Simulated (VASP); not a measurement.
An input for Quantum ESPRESSO's pw.x (written as the equivalent of a VASP run, and not itself run):

```
&CONTROL
  calculation = 'scf'
  pseudo_dir = './pseudo'
  outdir = './out'
  tprnfor = .true.
  tstress = .true.
/
&SYSTEM
  ibrav = 0
  nat = 2
  ntyp = 2
  ecutwfc = 84
  occupations = 'smearing'
  smearing = 'gaussian'
  degauss = 0.003675
  input_dft = 'pbe'
/
&ELECTRONS
  conv_thr = 7.3e-09
  electron_maxstep = 100
/
ATOMIC_SPECIES
  Al 26.982 Al.upf
  As 74.922 As.upf
CELL_PARAMETERS angstrom
     0.0000000    2.8230437    2.8230437
     2.8660342    0.0000000    2.8230437
     2.8660342    2.8230437    0.0000000
ATOMIC_POSITIONS crystal
  Al   0.0000000  0.0000000  0.0000000
  As   0.2500000  0.2500000  0.2500000
K_POINTS automatic
  8 8 8 0 0 0
```

Problem. Translate this input to VASP (INCAR, KPOINTS, POSCAR, choice of POTCAR).

Solution. Several could match; the one computed here: 
File KPOINTS:
```
Automatic
0
Gamma
8 8 8
```

INCAR:
```
ALGO  =  Normal
EDIFF  =  1E-7
ENCUT  =  480
GGA  =  PE
ISIF  =  2
ISMEAR  =  0
LASPH  =  T
LCHARG  =  F
LMAXMIX  =  4
LREAL  =  F
LWAVE  =  F
NELM  =  100
PREC  =  Accurate
SIGMA  =  0.05
SYSTEM  =  AlAs
```

**POSCAR**
```
AlAs
1.0
  0.0000000000   2.8230436881   2.8230436881
  2.8660342011   0.0000000000   2.8230436881
  2.8660342011   2.8230436881   0.0000000000
Al As
1 1
Direct
  0.0000000000   0.0000000000   0.0000000000
  0.2500000000   0.2500000000   0.2500000000
```

POTCAR, in this order: Al As (PBE.64 set). Program: vasp_std.

The two are equivalent in intent, not identical: the potentials are each code's own (VASP's PAW set, PseudoDojo norm-conserving files in pw.x), so ENCUT and ecutwfc are chosen apart and not converted; conv_thr bounds pw.x's estimated SCF error, while EDIFF bounds the energy change between steps.

The compound is AlAs in the zinc blende structure. This cell was strained or had an atom moved on purpose.
